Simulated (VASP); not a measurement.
# B16HN16O in VASP: a series of runs

One slab, B16HN16O, is run at these levels: PBE; tasks: single point.

Program: VASP 6.6.1. These are calculated values, not measurements. Logs are shortened: lines on timing, memory, paths and dates and some standing lists are left out, and cuts for length are marked.

## (1) The structure

The cell holds a slab with vacuum, 34 atoms: a = 10.040 Å, b = 10.040 Å, c = 12.000 Å, α = 90.00°, β = 90.00°, γ = 120.00°.

The cell was built by a generator and needn't be a form met in nature.

## (2) Single point, PBE, collinear spin, typed start

Contents of INCAR:

```
SYSTEM = B16HN16O
PREC = Accurate
ENCUT = 520
EDIFF = 1E-6
ISMEAR = 0
SIGMA = 0.02
LREAL = Auto
LASPH = .TRUE.
NELM = 150
ALGO = Fast
ISIF = 2
LWAVE = .FALSE.
LCHARG = .FALSE.
ISPIN = 2
MAGMOM = 0 0 0 0 0 0 0 0 0 0 0 0 0 0 0 0 0 0 0 0 0 0 0 0 0 0 0 0 0 0 0 0 1 0
LORBIT = 11
GGA = PE
NBANDS = 94
```

Contents of KPOINTS:

```
regular mesh
0
G
  1 1 1
  0 0 0
```

Contents of POSCAR:

```
B16HN16O
1.0
   10.0400000000      0.0000000000      0.0000000000
   -5.0200000000      8.6948950000      0.0000000000
    0.0000000000      0.0000000000     12.0000000000
B N O H
16 16 1 1
Direct
    0.0019929420      0.0016229358      0.0803774896
    0.0038562865      0.2514566158      0.0829729729
    0.0036450303      0.5042756060      0.0836668051
    0.0019157836      0.7519550460      0.0800143726
    0.2524959561      0.0021191926      0.0807336924
    0.2527609638      0.2518490660      0.0760912098
    0.2524604296      0.5022321644      0.0750731760
    0.2526262751      0.7526380565      0.0767574453
    0.5027828245      0.0017793034      0.0846056705
    0.5029170512      0.2529053479      0.0835616386
    0.5018511955      0.5016925645      0.0744297723
    0.5017562019      0.7519179015      0.0748197781
    0.7496628449      0.0015140641      0.0839023079
    0.7500850943      0.2517009002      0.1224654423
    0.7498950051      0.5000448198      0.0832483237
    0.7513037109      0.7515111812      0.0758289542
    0.1685569185      0.0852031622      0.0790527031
    0.1691970066      0.3351628955      0.0758439056
    0.1691516954      0.5858392499      0.0765578175
    0.1685648581      0.8352000986      0.0792076120
    0.4184931317      0.0851702891      0.0847851211
    0.4184578330      0.3352264050      0.0753417906
    0.4182984459      0.5850667483      0.0736361916
    0.4184701232      0.8350603596      0.0762984648
    0.6670927439      0.0826623301      0.0930509471
    0.6670758867      0.3362017763      0.0904794697
    0.6683007038      0.5852846163      0.0752245747
    0.6682878998      0.8348899457      0.0754386851
    0.9186656363      0.0854568142      0.0845809572
    0.9214764670      0.3365609208      0.0884535575
    0.9186839799      0.5851053264      0.0832789649
    0.9184254493      0.8351441390      0.0787170649
    0.7843160292      0.2781773237      0.2490483946
    0.8175722966      0.2082125338      0.2766203268
```

Potentials or basis: VASP PAW PBE potentials, release 64 (B, N, O, H).

Started as:

```console
> cat potpaw_PBE.64/B/POTCAR potpaw_PBE.64/N/POTCAR potpaw_PBE.64/O/POTCAR potpaw_PBE.64/H/POTCAR > POTCAR
> mpirun -np 1 vasp_gam > vasp.out
```

OUTCAR:

```text
SYSTEM = B16HN16O
   PREC = Accurate
   ENCUT = 520
   EDIFF = 1E-6
   ISMEAR = 0
   LREAL = Auto
   LASPH = .TRUE.
   NELM = 150
   ISIF = 2
   ISPIN = 2
   LORBIT = 11
   GGA = PE

 ion  position               nearest neighbor table
   1  0.002  0.002  0.080-  32 1.45  17 1.45  29 1.45
   2  0.004  0.251  0.083-  18 1.44  29 1.44  30 1.46
   3  0.004  0.504  0.084-  19 1.44  31 1.44  30 1.46
   4  0.002  0.752  0.080-  20 1.45  32 1.45  31 1.45
   5  0.252  0.002  0.081-  21 1.44  20 1.45  17 1.45
   6  0.253  0.252  0.076-  22 1.44  17 1.45  18 1.45
   7  0.252  0.502  0.075-  23 1.44  19 1.45  18 1.45
   8  0.253  0.753  0.077-  24 1.44  20 1.45  19 1.45
   9  0.503  0.002  0.085-  25 1.43  24 1.45  21 1.46
  10  0.503  0.253  0.084-  26 1.43  22 1.45  21 1.46
  11  0.502  0.502  0.074-  27 1.45  22 1.45  23 1.45
  12  0.502  0.752  0.075-  24 1.45  28 1.45  23 1.45
  13  0.750  0.002  0.084-  25 1.43  28 1.45  29 1.47
  14  0.750  0.252  0.122-  26 1.51  25 1.51  30 1.55  33 1.55
  15  0.750  0.500  0.083-  26 1.43  27 1.45  31 1.47
  16  0.751  0.752  0.076-  27 1.45  28 1.45  32 1.45
  17  0.169  0.085  0.079-   1 1.45   6 1.45   5 1.45
  18  0.169  0.335  0.076-   2 1.44   6 1.45   7 1.45
  19  0.169  0.586  0.077-   3 1.44   8 1.45   7 1.45
  20  0.169  0.835  0.079-   4 1.45   8 1.45   5 1.45
[... 10 lines left out ...]
  31  0.919  0.585  0.083-   3 1.44   4 1.45  15 1.47
  32  0.918  0.835  0.079-   1 1.45   4 1.45  16 1.45
  33  0.784  0.278  0.249-  34 0.97  14 1.55
  34  0.818  0.208  0.277-  33 0.97

  LATTYP: Found a hexagonal cell.
 ALAT       =    10.0400000000
 C/A-ratio  =     1.1952191235

  Lattice vectors:

 A1 = (  10.0400000000,   0.0000000000,   0.0000000000)
 A2 = (  -5.0200000000,   8.6948950000,   0.0000000000)
 A3 = (   0.0000000000,   0.0000000000,  12.0000000000)

Analysis of symmetry for initial positions (statically):
=====================================================================
 Subroutine PRICEL returns:
 Original cell was already a primitive cell.

 Routine SETGRP: Setting up the symmetry group for a
 hexagonal supercell.

 Subroutine GETGRP returns: Found  1 space group operations
 (whereof  1 operations were pure point group operations)
 out of a pool of 24 trial point group operations.

The static configuration has the point symmetry C_1 .

Analysis of symmetry for dynamics (positions and initial velocities):
=====================================================================
 Subroutine PRICEL returns:
 Original cell was already a primitive cell.

 Routine SETGRP: Setting up the symmetry group for a
 hexagonal supercell.

 Subroutine GETGRP returns: Found  1 space group operations
 (whereof  1 operations were pure point group operations)
 out of a pool of 24 trial point group operations.

The dynamic configuration has the point symmetry C_1 .

Analysis of structural, dynamic, and magnetic symmetry:
=====================================================================
 Subroutine PRICEL returns:
 Original cell was already a primitive cell.

 Routine SETGRP: Setting up the symmetry group for a
 hexagonal supercell.

 Subroutine GETGRP returns: Found  1 space group operations
 (whereof  1 operations were pure point group operations)
 out of a pool of 24 trial point group operations.

The overall configuration has the point symmetry C_1 .

 Subroutine INISYM returns: Found  1 space group operations
 (whereof  1 operations are pure point group operations),
 and found     1 'primitive' translations

----------------------------------------------------------------------------------------

                                     Primitive cell

  volume of cell :    1047.5609

  direct lattice vectors                    reciprocal lattice vectors
    10.040000000  0.000000000  0.000000000     0.099601594  0.057505007  0.000000000
    -5.020000000  8.694895000  0.000000000     0.000000000  0.115010014  0.000000000
     0.000000000  0.000000000 12.000000000     0.000000000  0.000000000  0.083333333

  length of vectors
    10.040000000 10.039999953 12.000000000     0.115010014  0.115010014  0.083333333
[... 106 lines left out ...]
   dimension x,y,z NGX =    80 NGY =   80 NGZ =   90
   dimension x,y,z NGXF=   160 NGYF=  160 NGZF=  180
   ions per type =              16  16   1   1
   NGX,Y,Z   is equivalent  to a cutoff of  13.25, 13.25, 12.47 a.u.
   NGXF,Y,Z  is equivalent  to a cutoff of  26.49, 26.49, 24.94 a.u.
 SYSTEM =  B16HN16O
   PREC   = accura    normal or accurate (medium, high low for compatibility)
   ISTART =      0    job   : 0-new  1-cont  2-samecut
   ICHARG =      2    charge: 1-file 2-atom 10-const
   ISPIN  =      2    spin polarized calculation?
   LNONCOLLINEAR =      F non collinear calculations
   LSORBIT =      F    spin-orbit coupling
   LASPH  =      T    aspherical Exc in radial PAW
   ENCUT  =  520.0 eV  38.22 Ry    6.18 a.u.  18.67 18.67 22.31*2*pi/ulx,y,z
   NELM   =    150;   NELMIN=  2; NELMDL= -5     # of ELM steps
   EDIFF  = 0.1E-05   stopping-criterion for ELM
   LREAL  =      T    real-space projection
   EDIFFG = 0.1E-04   stopping-criterion for IOM
   NSW    =      0    number of steps for IOM
   IBRION =     -1    ionic relax: 0-MD 1-quasi-New 2-CG
   NFREE  =      0    steps in history (QN), initial steepest desc. (CG)
   ISIF   =      2    stress and relaxation
   ISYM   =      2    0-nonsym 1-usesym 2-fastsym
   POTIM  = 0.5000    time-step for ionic-motion
   TEBEG  =    0.0;   TEEND  =   0.0 temperature during run
   PSTRESS=    0.0 pullay stress
   NELECT =     135.0000    total number of electrons
   NUPDOWN=      -1.0000    fix difference up-down
   EMIN   =  10.00;   EMAX   =-10.00  energy-range for DOS
   EFERMI =   0.00;   METHOD = LEGACY
   ISMEAR =     0;   SIGMA  =   0.02  broadening in eV -4-tet -1-fermi 0-gaus
   EFERMI_NEDOS =   21; number of points for ismear=-14 and -15
   IALGO  =     68    algorithm
   IMIX   =      4    mixing-type and parameters
     AMIX     =   0.40;   BMIX     =  1.00
     AMIX_MAG =   1.60;   BMIX_MAG =  1.00
  volume/ion in A,a.u.               =      30.81       207.92
  Fermi-wavevector in a.u.,A,eV,Ry     =   0.826913  1.562638  9.303454  0.683785
  Thomas-Fermi vector in A             =   1.939026
   LORBIT       =     11    0 simple, 1 ext, 2 COOP (PROOUT), +10 PAW based schemes
   GGA     = PE    functional components
   LHFCALC =     F    Hartree Fock is set to
   AEXX    =    0.0000 exact exchange contribution
   IVDW    =     0    specifies the selected vdW correction
   LEPSILON=     F    determine dielectric tensor
   LRPA    =     F    only Hartree local field effects (RPA)
 spin polarized calculation
 RMM-DIIS sequential band-by-band and
 Gauss-broadening in eV      SIGMA  =   0.02
  energy-cutoff  :      520.00
  volume of cell :     1047.56
 maximum number of plane-waves:     14138
 NGX is ok and might be reduce to    80
   NGX = 37   NGY = 37   NGZ = 45

 number of electron     134.9999998 magnetization       0.9999999

 Free energy of the ion-electron system (eV)
  ---------------------------------------------------
  ext. energy  EPLUGINS =         0.00000000
  ---------------------------------------------------
  free energy    TOTEN  =      -289.62713538 eV

  energy without entropy =     -289.62713538  energy(sigma->0) =     -289.62713538

 E-fermi :  -3.6183     XC(G=0):  -3.6325

 val. band max:       -3.7756007916   @ k =   0.0000   0.0000   0.0000
 cond. band min:      -3.4175285556   @ k =   0.0000   0.0000   0.0000
 fundamental gap:      0.3580722360
 Fermi energy:        -3.6182867395

 spin component 1

 k-point     1 :       0.0000    0.0000    0.0000
  band No.  band energies     occupation
      1     -22.9668      1.00000
      2     -21.1571      1.00000
      3     -20.1762      1.00000
      4     -20.1242      1.00000
      5     -20.0723      1.00000
      6     -20.0098      1.00000
[... 71 lines left out ...]
     78       2.2426      0.00000
     79       2.7622      0.00000
 Fermi energy:        -3.6182867395

 spin component 2

 k-point     1 :       0.0000    0.0000    0.0000
  band No.  band energies     occupation
      1     -22.5270      1.00000
      2     -21.1107      1.00000
      3     -20.0969      1.00000
      4     -20.0944      1.00000
      5     -20.0331      1.00000
      6     -19.9714      1.00000
[... 71 lines left out ...]
     78       2.2549      0.00000
     79       2.7822      0.00000
 [bands above 79 left out]

------------------------ aborting loop because EDIFF is reached ----------------------------------------

  FORCE on cell =-STRESS in cart. coord.  units (eV):
  Direction    XX          YY          ZZ          XY          YZ          ZX
  --------------------------------------------------------------------------------------
  -------------------------------------------------------------------------------------
  Total        3.0883530      2.7716749     -0.2435212      0.1701191     -0.0223547      0.0588258
  in kB        4.7234379      4.2390991     -0.3724500      0.2601863     -0.0341900      0.0899703
  external PRESSURE =       2.8633624 kB  Pullay stress =       0.0000000 kB

 VOLUME and BASIS-vectors are now :
 -----------------------------------------------------------------------------
  energy-cutoff  :      520.00
  volume of cell :     1047.56
      direct lattice vectors                 reciprocal lattice vectors
    10.040000000  0.000000000  0.000000000     0.099601594  0.057505007  0.000000000
    -5.020000000  8.694895000  0.000000000     0.000000000  0.115010014  0.000000000
     0.000000000  0.000000000 12.000000000     0.000000000  0.000000000  0.083333333

 POSITION                                       TOTAL-FORCE (eV/Angst)
 -----------------------------------------------------------------------------------
      0.01186      0.01411      0.96453         0.002153     -0.003038     -0.008018
     -1.22360      2.18639      0.99568         0.010998     -0.007179      0.006420
     -2.49487      4.38462      1.00400        -0.007766      0.015721     -0.001645
     -3.75558      6.53817      0.96017         0.000215     -0.000224     -0.010730
      2.52442      0.01843      0.96880         0.001934      0.000828     -0.010298
      1.27344      2.18980      0.91309         0.001825     -0.002477     -0.000063
[... 26 lines left out ...]
      6.47808      2.41872      2.98858        -0.057393      0.060159     -0.009599
      7.16320      1.81039      3.31944         0.078861     -0.061245      0.061637
 -----------------------------------------------------------------------------------
    total drift:                               -0.007312      0.001471      0.005853

  FREE ENERGIE OF THE ION-ELECTRON SYSTEM (eV)
  ---------------------------------------------------
  free  energy   TOTEN  =      -289.6271353819 eV

  energy  without entropy=     -289.6271353819  energy(sigma->0) =     -289.62713538

 total charge

# of ion       s       p       d       tot
------------------------------------------
    1        0.738   1.421   0.000   2.158
    2        0.741   1.435   0.000   2.176
    3        0.740   1.430   0.000   2.170
    4        0.738   1.421   0.000   2.159
    5        0.738   1.422   0.000   2.161
    6        0.740   1.429   0.000   2.169
[... 26 lines left out ...]
   33        1.578   3.497   0.000   5.075
   34        0.626   0.120   0.000   0.745
--------------------------------------------------
tot         33.556  70.860   0.000 104.416

 magnetization (x)

# of ion       s       p       d       tot
------------------------------------------
    1       -0.001  -0.003   0.000  -0.004
    2       -0.003  -0.008   0.000  -0.010
    3       -0.003  -0.009   0.000  -0.011
    4       -0.001  -0.003   0.000  -0.004
    5       -0.000  -0.002   0.000  -0.003
    6       -0.000  -0.001   0.000  -0.002
[... 26 lines left out ...]
   33        0.005   0.271   0.000   0.276
   34       -0.005   0.004   0.000  -0.001
--------------------------------------------------
tot          0.005   0.713   0.000   0.718
```

It took 6.7 min on 1 thread of Intel Xeon 6975P-C (Granite Rapids), shared host; peak memory 1.5 GiB.

Results:

```yaml
Free_energy: -289.6271 eV
Largest_force: 0.117 eV/Å
Band_gap_on_the_k_mesh: 0.36 eV, direct
Net_moment: 1.00 μB per cell
Site_moments: B -0.00, -0.01, +0.00; N +0.01, +0.03, +0.00, +0.04, +0.29; O +0.28; H -0.00 μB
Valence_electrons_inside_the_program's_atomic_spheres: B 2.16, 2.18, 2.17, 2.04; N 4.01, 4.00, 4.02, 3.92; O 5.08; H 0.74
```

Forces on the atoms (eV/Å):
```
B    0.002 -0.003 -0.008
B    0.011 -0.007  0.006
B   -0.008  0.016 -0.002
B    0.000  0.000 -0.011
B    0.002  0.001 -0.010
B    0.002 -0.002  0.000
B    0.000  0.002 -0.004
B   -0.004  0.001 -0.002
B   -0.006  0.004  0.009
B    0.004 -0.003 -0.004
B    0.001  0.000 -0.012
B    0.001  0.000 -0.004
B    0.002 -0.001 -0.004
B   -0.025  0.006 -0.062
B    0.009 -0.004  0.007
B    0.000 -0.003 -0.007
N   -0.002  0.002  0.006
N   -0.005  0.000 -0.002
N   -0.002 -0.003  0.003
N    0.002 -0.001  0.007
N    0.004 -0.001  0.002
N   -0.004  0.000  0.006
N   -0.001  0.000  0.007
N   -0.001  0.000 -0.002
N   -0.002  0.002  0.004
N    0.001 -0.002 -0.001
N   -0.003  0.002  0.004
N   -0.001 -0.001  0.006
N    0.000  0.005 -0.001
N   -0.005 -0.008  0.007
N    0.006 -0.002 -0.001
N    0.000  0.002  0.008
O   -0.057  0.060 -0.010
H    0.079 -0.061  0.062
```

Levels at points of the mesh, in eV from the valence-band top:
Spin up:
```
           k point  band 65  band 66  band 67  band 68  band 69  band 70  band 71  band 72
(0.00, 0.00, 0.00)    -0.77    -0.58    -0.36    -0.04     4.84     5.00     5.03     5.25
```
Spin down:
| k point | band 63 | band 64 | band 65 | band 66 | band 67 | band 68 | band 69 | band 70 | band 71 | band 72 |
| --- | --- | --- | --- | --- | --- | --- | --- | --- | --- | --- |
| (0.00, 0.00, 0.00) | -0.78 | -0.75 | -0.71 | -0.33 | 0.00 | 0.36 | 4.85 | 5.02 | 5.04 | 5.26 |

## (3) Single point, PBE, collinear spin, typed start

Contents of INCAR:

```
SYSTEM = B16HN16O
ALGO = Normal ; EDIFF = 1E-7
ENCUT = 520 ; GGA = PE
ISIF = 2 ; ISMEAR = 0
ISPIN = 2 ; LASPH = .TRUE.
LCHARG = .FALSE. ; LORBIT = 11
LREAL = Auto ; LWAVE = .FALSE.
MAGMOM = 0 0 0 0 0 0 0 0 0 0 0 0 0 0 0 0 0 0 0 0 0 0 0 0 0 0 0 0 0 0 0 0 1 0 ; NBANDS = 94
NELM = 150 ; PREC = Accurate
SIGMA = 0.02
```

Contents of KPOINTS:

```
k-points
0
G
  1 1 1
  0 0 0
```

Contents of POSCAR:

```
B16HN16O
1.0
   10.0400000000      0.0000000000      0.0000000000
   -5.0200000000      8.6948950000      0.0000000000
    0.0000000000      0.0000000000     12.0000000000
B N O H
16 16 1 1
Direct
    0.0000000000      0.0000000000      0.0833333000
    0.0000000000      0.2500000000      0.0833333000
    0.0000000000      0.5000000000      0.0833333000
    0.0000000000      0.7500000000      0.0833333000
    0.2500000000      0.0000000000      0.0833333000
    0.2500000000      0.2500000000      0.0833333000
    0.2500000000      0.5000000000      0.0833333000
    0.2500000000      0.7500000000      0.0833333000
    0.5000000000      0.0000000000      0.0833333000
    0.5000000000      0.2500000000      0.0833333000
    0.5000000000      0.5000000000      0.0833333000
    0.5000000000      0.7500000000      0.0833333000
    0.7500000000      0.0000000000      0.0833333000
    0.7500000000      0.2500000000      0.0833333000
    0.7500000000      0.5000000000      0.0833333000
    0.7500000000      0.7500000000      0.0833333000
    0.1666667000      0.0833333000      0.0833333000
    0.1666667000      0.3333333000      0.0833333000
    0.1666667000      0.5833333000      0.0833333000
    0.1666667000      0.8333333000      0.0833333000
    0.4166667000      0.0833333000      0.0833333000
    0.4166667000      0.3333333000      0.0833333000
    0.4166667000      0.5833333000      0.0833333000
    0.4166667000      0.8333333000      0.0833333000
    0.6666667000      0.0833333000      0.0833333000
    0.6666667000      0.3333333000      0.0833333000
    0.6666667000      0.5833333000      0.0833333000
    0.6666667000      0.8333333000      0.0833333000
    0.9166667000      0.0833333000      0.0833333000
    0.9166667000      0.3333333000      0.0833333000
    0.9166667000      0.5833333000      0.0833333000
    0.9166667000      0.8333333000      0.0833333000
    0.8361494000      0.2902675000      0.1950000000
    0.8282781000      0.2572394000      0.2725000000
```

Potentials or basis: VASP PAW PBE potentials, release 64 (B, N, O, H).

Started as:

```console
> cat potpaw_PBE.64/B/POTCAR potpaw_PBE.64/N/POTCAR potpaw_PBE.64/O/POTCAR potpaw_PBE.64/H/POTCAR > POTCAR
> mpirun -np 1 vasp_gam > vasp.out
```

It took 7.5 min on 1 thread of Intel Xeon 6975P-C (Granite Rapids), shared host; peak memory 1.5 GiB.

It converged, with:

| Property | Result |
| --- | --- |
| Free energy | -285.9130 eV |
| Largest force | 8.951 eV/Å |
| Band gap on the k mesh | 0.91 eV, direct |
| Net moment | 1.00 μB per cell |
| Site moments | B -0.00, +0.04, +0.05, +0.00, +0.01; N -0.00, +0.00, +0.22, +0.01; O +0.23; H +0.06 μB |
| Valence electrons inside the program's atomic spheres | B 2.16, 2.17, 2.23; N 4.01, 4.02, 4.03, 4.00; O 5.20; H 0.71 |

Forces on the atoms (eV/Å):
```
B    0.106 -0.022 -0.005
B    1.509 -0.637 -0.890
B    0.126  1.509 -0.673
B    0.048  0.033 -0.003
B    0.182  0.085 -0.001
B    0.242 -0.055  0.012
B    0.204  0.176 -0.006
B    0.070  0.194  0.017
B    0.403  0.254 -0.141
B    0.423  0.199 -0.111
B    0.082 -0.034 -0.005
B   -0.016  0.085 -0.008
B   -0.595 -0.005 -0.132
B   -2.012 -1.328  2.147
B   -0.223 -0.484 -0.052
B   -0.098 -0.076  0.006
N   -0.115  0.004  0.003
N   -0.409 -0.026  0.080
N   -0.137 -0.313  0.089
N   -0.057 -0.068  0.001
N   -0.246 -0.128  0.025
N   -0.239  0.026  0.033
N   -0.109 -0.071  0.002
N   -0.075 -0.217  0.040
N   -0.171 -1.745 -1.437
N   -1.350  0.648 -1.278
N   -0.051  0.109  0.023
N    0.075 -0.077  0.037
N    0.000  0.308  0.035
N    4.885  2.685 -7.003
N    0.236 -0.126 -0.006
N    0.044  0.057  0.001
O   -3.082 -0.231  8.024
H    0.351 -0.728  1.178
```

Levels at points of the mesh, in eV from the valence-band top:
Spin up:
| k point | band 65 | band 66 | band 67 | band 68 | band 69 | band 70 | band 71 | band 72 |
| --- | --- | --- | --- | --- | --- | --- | --- | --- |
| (0.00, 0.00, 0.00) | -2.69 | -2.34 | -1.98 | 0.00 | 2.70 | 2.99 | 3.08 | 3.22 |
Spin down:
```csv
k point,band 63,band 64,band 65,band 66,band 67,band 68,band 69,band 70,band 71,band 72
"(0.00, 0.00, 0.00)",-2.73,-2.71,-2.68,-2.28,-1.91,0.91,2.82,3.09,3.17,3.26
```

A hybrid or GW would open this gap; PBE tends to underestimate it.
